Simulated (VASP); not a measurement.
# RbLuS2 (R-3m) in VASP: single point with PBEsol

Aim: the single point of RbLuS2 with PBEsol.

All numbers are computed with VASP 6.6.1; they aren't measurements. Logs are shortened: lines on timing, memory, paths and dates and some standing lists are left out, and cuts for length are marked.

## (1) The cell of the first run

Symmetry: R-3m, No. 166, trigonal system. Conventional cell: a = 3.958 Å, b = 3.958 Å, c = 22.780 Å, α = 90.00°, β = 90.00°, γ = 120.00°. Within 4.5 Å of Rb (site symmetry -3m) lie 6 S at 3.29 Å and 6 Rb at 3.96 Å and 6 Lu at 4.43 Å. Lu (site symmetry -3m) has 6 S at 2.70 Å within 3.6 Å. S (site symmetry 3m) has 3 Lu at 2.70 Å and 3 Rb at 3.29 Å and 3 S at 3.67 Å within 3.7 Å.

## (2) Single point, PBEsol (25.76 Å³/atom)

Input file INCAR:

```
SYSTEM = RbLuS2
ALGO = Normal
EDIFF = 1E-6
ENCUT = 520
GGA = PS
ISIF = 2
ISMEAR = 0
LASPH = .True.
LCHARG = .False.
LREAL = .False.
LWAVE = .False.
NBANDS = 31
NELM = 80
PREC = Accurate
SIGMA = 0.05
```

Input file KPOINTS:

```
k-points
0
Gamma
  10 10 10
  0 0 0
```

Input file POSCAR:

```
RbLuS2
1.0
    1.9792280220      1.1427078313      7.5932978347
   -1.9792280220      1.1427078313      7.5932978347
    0.0000000000     -2.2854156626      7.5932978347
Rb Lu S
1 1 2
Direct
    0.5000000000      0.5000000000      0.5000000000
    0.0000000000      0.0000000000      0.0000000000
    0.2702530718      0.2702530718      0.2702530718
    0.7297469282      0.7297469282      0.7297469282
```

Potentials or basis: VASP PAW PBE potentials, release 64 (Rb_sv, Lu, S).

Command:

```
$ cat potpaw_PBE.64/Rb_sv/POTCAR potpaw_PBE.64/Lu/POTCAR potpaw_PBE.64/S/POTCAR > POTCAR
$ mpirun -np 1 vasp_std > vasp.out
```

OUTCAR:

```text
SYSTEM = RbLuS2
   EDIFF = 1E-6
   ENCUT = 520
   GGA = PS
   ISIF = 2
   ISMEAR = 0
   LASPH = .True.
   LREAL = .False.
   NELM = 80
   PREC = Accurate

 ion  position               nearest neighbor table
   1  0.500  0.500  0.500-   3 3.29   3 3.29   4 3.29   4 3.29   3 3.29   4 3.29   2 4.43   2 4.43
                             2 4.43   2 4.43   2 4.43   2 4.43
   2  0.000  0.000  0.000-   4 2.70   4 2.70   3 2.70   3 2.70   4 2.70   3 2.70   1 4.43   1 4.43
                             1 4.43   1 4.43   1 4.43   1 4.43
   3  0.270  0.270  0.270-   2 2.70   2 2.70   2 2.70   1 3.29   1 3.29   1 3.29
   4  0.730  0.730  0.730-   2 2.70   2 2.70   2 2.70   1 3.29   1 3.29   1 3.29

  LATTYP: Found a trigonal (rhomboedric) cell.
 ALAT       =     7.9297728062
 COS(alpha) =     0.8754051279

  Lattice vectors:

 A1 = (   1.9792280220,   1.1427078313,   7.5932978347)
 A2 = (  -1.9792280220,   1.1427078313,   7.5932978347)
 A3 = (   0.0000000000,  -2.2854156626,   7.5932978347)

Analysis of symmetry for initial positions (statically):
=====================================================================
 Subroutine PRICEL returns:
 Original cell was already a primitive cell.

 Routine SETGRP: Setting up the symmetry group for a
 trigonal (rhombohedral) supercell.

 Subroutine GETGRP returns: Found 12 space group operations
 (whereof 12 operations were pure point group operations)
 out of a pool of 12 trial point group operations.

The static configuration has the point symmetry D_3d.

Analysis of symmetry for dynamics (positions and initial velocities):
=====================================================================
 Subroutine PRICEL returns:
 Original cell was already a primitive cell.

 Routine SETGRP: Setting up the symmetry group for a
 trigonal (rhombohedral) supercell.

 Subroutine GETGRP returns: Found 12 space group operations
 (whereof 12 operations were pure point group operations)
 out of a pool of 12 trial point group operations.

The dynamic configuration has the point symmetry D_3d.

 Subroutine INISYM returns: Found 12 space group operations
 (whereof 12 operations are pure point group operations),
 and found     1 'primitive' translations

----------------------------------------------------------------------------------------

                                     Primitive cell
[... 93 lines left out ...]
   ENCUT  =  520.0 eV  38.22 Ry    6.18 a.u.  14.74 14.74 14.74*2*pi/ulx,y,z
   NELM   =     80;   NELMIN=  2; NELMDL= -5     # of ELM steps
   EDIFF  = 0.1E-05   stopping-criterion for ELM
   LREAL  =      F    real-space projection
   EDIFFG = 0.1E-04   stopping-criterion for IOM
   NSW    =      0    number of steps for IOM
   IBRION =     -1    ionic relax: 0-MD 1-quasi-New 2-CG
   NFREE  =      0    steps in history (QN), initial steepest desc. (CG)
   ISIF   =      2    stress and relaxation
   ISYM   =      2    0-nonsym 1-usesym 2-fastsym
   POTIM  = 0.5000    time-step for ionic-motion
   TEBEG  =    0.0;   TEEND  =   0.0 temperature during run
   PSTRESS=    0.0 pullay stress
   NELECT =      46.0000    total number of electrons
   NUPDOWN=      -1.0000    fix difference up-down
   EMIN   =  10.00;   EMAX   =-10.00  energy-range for DOS
   EFERMI =   0.00;   METHOD = LEGACY
   ISMEAR =     0;   SIGMA  =   0.05  broadening in eV -4-tet -1-fermi 0-gaus
   EFERMI_NEDOS =   21; number of points for ismear=-14 and -15
   IALGO  =     38    algorithm
   IMIX   =      4    mixing-type and parameters
     AMIX     =   0.40;   BMIX     =  1.00
     AMIX_MAG =   1.60;   BMIX_MAG =  1.00
  volume/ion in A,a.u.               =      25.76       173.84
  Fermi-wavevector in a.u.,A,eV,Ry     =   1.251190  2.364406 21.299594  1.565476
  Thomas-Fermi vector in A             =   2.385149
   LORBIT       =      0    0 simple, 1 ext, 2 COOP (PROOUT), +10 PAW based schemes
   GGA     = PS    functional components
   LHFCALC =     F    Hartree Fock is set to
   AEXX    =    0.0000 exact exchange contribution
   IVDW    =     0    specifies the selected vdW correction
   LEPSILON=     F    determine dielectric tensor
   LRPA    =     F    only Hartree local field effects (RPA)
 non-spin polarized calculation
 Gauss-broadening in eV      SIGMA  =   0.05
  energy-cutoff  :      520.00
  volume of cell :      103.04
 maximum number of plane-waves:      2824
   NGX = 29   NGY = 29   NGZ = 29

 number of electron      46.0000005 magnetization

 Free energy of the ion-electron system (eV)
  ---------------------------------------------------
  ext. energy  EPLUGINS =         0.00000000
  ---------------------------------------------------
  free energy    TOTEN  =       -22.11941971 eV

  energy without entropy =      -22.11941971  energy(sigma->0) =      -22.11941971

 E-fermi :   2.1814     XC(G=0):  -9.4952

 val. band max:        1.8299735917   @ k =   0.0000   0.0000   0.0000
 cond. band min:       3.9552431274   @ k =   0.5000   0.5000  -0.0000
 fundamental gap:      2.1252695357
 Fermi energy:         2.1814351773

 k-point     1 :       0.0000    0.0000    0.0000
  band No.  band energies     occupation
      1     -53.1281      2.00000
      2     -24.1869      2.00000
      3     -23.8677      2.00000
      4     -23.7527      2.00000
      5     -23.7527      2.00000
      6      -9.9577      2.00000
[... 805 lines left out ...]
     30       8.5289      0.00000
     31       8.8206      0.00000

 [... further k-points ...]

------------------------ aborting loop because EDIFF is reached ----------------------------------------

  FORCE on cell =-STRESS in cart. coord.  units (eV):
  Direction    XX          YY          ZZ          XY          YZ          ZX
  --------------------------------------------------------------------------------------
  -------------------------------------------------------------------------------------
  Total       -0.4768357     -0.4768357     -0.4694710      0.0000000      0.0000000      0.0000000
  in kB       -7.4142390     -7.4142390     -7.2997266      0.0000000      0.0000000      0.0000000
  external PRESSURE =      -7.3760682 kB  Pullay stress =       0.0000000 kB

 VOLUME and BASIS-vectors are now :
 -----------------------------------------------------------------------------
  energy-cutoff  :      520.00
  volume of cell :      103.04
      direct lattice vectors                 reciprocal lattice vectors
     1.979228022  1.142707831  7.593297835     0.252623747  0.145852389  0.043898362
    -1.979228022  1.142707831  7.593297835    -0.252623747  0.145852389  0.043898362
     0.000000000 -2.285415663  7.593297835     0.000000000 -0.291704777  0.043898362

 POSITION                                       TOTAL-FORCE (eV/Angst)
 -----------------------------------------------------------------------------------
      0.00000      0.00000     11.38995        -0.000000     -0.000000     -0.000000
      0.00000      0.00000      0.00000         0.000000     -0.000000     -0.000000
      0.00000      0.00000      6.15634         0.000000     -0.000000     -0.022370
      0.00000      0.00000     16.62356         0.000000      0.000000      0.022370
 -----------------------------------------------------------------------------------
    total drift:                                0.000000     -0.000000      0.000000

  FREE ENERGIE OF THE ION-ELECTRON SYSTEM (eV)
  ---------------------------------------------------
  free  energy   TOTEN  =       -22.1194197147 eV

  energy  without entropy=      -22.1194197147  energy(sigma->0) =      -22.11941971
```

OSZICAR:

```text
N       E                     dE             d eps       ncg     rms          rms(c)
DAV:   1     0.325449021531E+03    0.32545E+03   -0.19163E+04 10414   0.391E+03
DAV:   2     0.175517879997E+02   -0.30790E+03   -0.29016E+03  9313   0.622E+02
DAV:   3    -0.204825731822E+02   -0.38034E+02   -0.37463E+02  8961   0.120E+02
DAV:   4    -0.230808450647E+02   -0.25983E+01   -0.25859E+01 10358   0.313E+01
DAV:   5    -0.232145240582E+02   -0.13368E+00   -0.13357E+00 11042   0.582E+00    0.845E+00
DAV:   6    -0.221559040090E+02    0.10586E+01   -0.17366E+00 12343   0.586E+01    0.563E+00
DAV:   7    -0.221327776126E+02    0.23126E-01   -0.21029E+00  9725   0.644E+00    0.284E+00
DAV:   8    -0.221187890094E+02    0.13989E-01   -0.23622E-01  9986   0.543E+00    0.107E+00
DAV:   9    -0.221188194360E+02   -0.30427E-04   -0.21657E-02 10598   0.185E+00    0.364E-01
DAV:  10    -0.221188468805E+02   -0.27444E-04   -0.45848E-03 12335   0.664E-01    0.228E-01
DAV:  11    -0.221193927723E+02   -0.54589E-03   -0.11320E-03  9357   0.266E-01    0.777E-02
DAV:  12    -0.221194112516E+02   -0.18479E-04   -0.19693E-04 10270   0.146E-01    0.226E-02
DAV:  13    -0.221194209514E+02   -0.96997E-05   -0.10509E-04  9956   0.875E-02    0.128E-02
DAV:  14    -0.221194198913E+02    0.10601E-05   -0.24960E-05 10462   0.436E-02    0.879E-03
DAV:  15    -0.221194197147E+02    0.17663E-06   -0.34379E-06  8408   0.141E-02
   1 F= -.22119420E+02 E0= -.22119420E+02  d E =-.223158E-25
```

stdout:

```text
POSCAR found type information on POSCAR RbLuS
 POSCAR found :  3 types and       4 ions
 scaLAPACK will be used
 -----------------------------------------------------------------------------
|                                                                             |
|                                                                             |
|     You enforced a specific xc type in the INCAR file but a different       |
|     I HOPE YOU KNOW WHAT YOU ARE DOING!                                     |
|                                                                             |
 -----------------------------------------------------------------------------

 LDA part: xc-table for (Slater+PW92), standard interpolation
 POSCAR, INCAR and KPOINTS ok, starting setup
 FFT: planning ... GRIDC
 FFT: planning ... GRID_SOFT
 FFT: planning ... GRID
 WAVECAR not read
 entering main loop
```

Wall time 36 min (1 thread of AMD EPYC 7R43 (Zen 3), shared host); peak memory 0.73 GiB.

Results:

```
Free energy            : -22.1194 eV
Pressure               : -0.7 GPa
Largest force          : 0.022 eV/Å
Band gap on the k mesh : 2.13 eV (least direct gap 2.95 eV)
```

Forces in eV/Å, atoms in the order of the input:
```
Rb   0.000  0.000  0.000
Lu   0.000  0.000  0.000
S    0.000  0.000 -0.022
S    0.000  0.000  0.022
```

Levels at points of the mesh, in eV from the valence-band top:
```csv
k point,band 21,band 22,band 23,band 24,band 25,band 26
"(0.00, 0.00, 0.00)",-0.29,0.00,0.00,3.04,3.61,3.64
"(0.50, 0.00, 0.00)",-1.43,-1.29,-0.96,2.63,4.11,5.19
"(0.50, 0.50, 0.00)",-1.61,-0.84,-0.83,2.13,4.56,5.56
"(0.50, 0.50, 0.50)",-1.14,-0.10,-0.10,3.68,3.71,3.71
```

Caveat: the PAW data sets were made with another functional, which shifts forces and pressure a little; spin-orbit coupling is left out, which moves the levels of the heavy elements.
